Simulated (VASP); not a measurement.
An input for the unnamed code (written as the equivalent of a VASP run, and not itself run):

Unnamed-code input:
```yaml
crystal:
  lattice:
    - [2.1922129, -3.7970238, 0.0000000]
    - [2.1922129, 3.7970238, 0.0000000]
    - [0.0000000, 0.0000000, 7.1374483]
  atoms:
    - { symbol: Cd, position: [0.6666670, 0.3333330, 0.5001025] }
    - { symbol: Cd, position: [0.3333330, 0.6666670, 0.0001025] }
    - { symbol: Se, position: [0.6324550, 0.2991210, 0.8758975] }
    - { symbol: Se, position: [0.3333330, 0.6666670, 0.3758975] }
kpoints:
  mp_grid: { grid: [6, 6, 4] }
hamiltonian:
  xc: pbe
  pseudopotentials: { kind: paw }
scf:
  occupations: { method: gaussian, width: 0.05 }
  max_iter: 100
output: { forces: true, stress: true, eigenvalues: true }
```

### Question
Translate this input to VASP (INCAR, KPOINTS, POSCAR, choice of POTCAR).

### Answer
One answer among several that fit: 
INCAR:
```
SYSTEM = CdSe
PREC = Accurate; ENCUT = 480; LREAL = .FALSE.
LASPH = .TRUE.
EDIFF = 1E-7; NELM = 100; ALGO = Normal
LMAXMIX = 4
ISMEAR = 0; SIGMA = 0.05
GGA = PE
ISIF = 2
LWAVE = .FALSE.; LCHARG = .FALSE.
```

### KPOINTS
```
Automatic mesh
0
Gamma
6 6 4
0 0 0
```

POSCAR:
```
CdSe
4.3844260
  0.4999999708  -0.8660252962   0.0000000000
  0.4999999708   0.8660252962   0.0000000000
  0.0000000000   0.0000000000   1.6279094112
Cd Se
2 2
Cart
  0.4999999708  -0.2886756761   0.8141215186
  0.4999999708   0.2886756761   0.0001668130
  0.4657879668  -0.2886756761   1.4258818312
  0.4999999708   0.2886756761   0.6119271256
```

POTCAR, in this order: Cd Se (PBE.64 set). Program: vasp_std.

What does not carry over: each code has its own PAW files, so the cut-off isn't converted (ENCUT is set for VASP's; basis.ecutwfc is left out, and the unnamed code then takes the one that its files recommend); the unnamed code stops its SCF on the density residual and VASP on the energy change (EDIFF).

The compound is CdSe in the wurtzite structure. This cell was strained or had an atom moved on purpose.
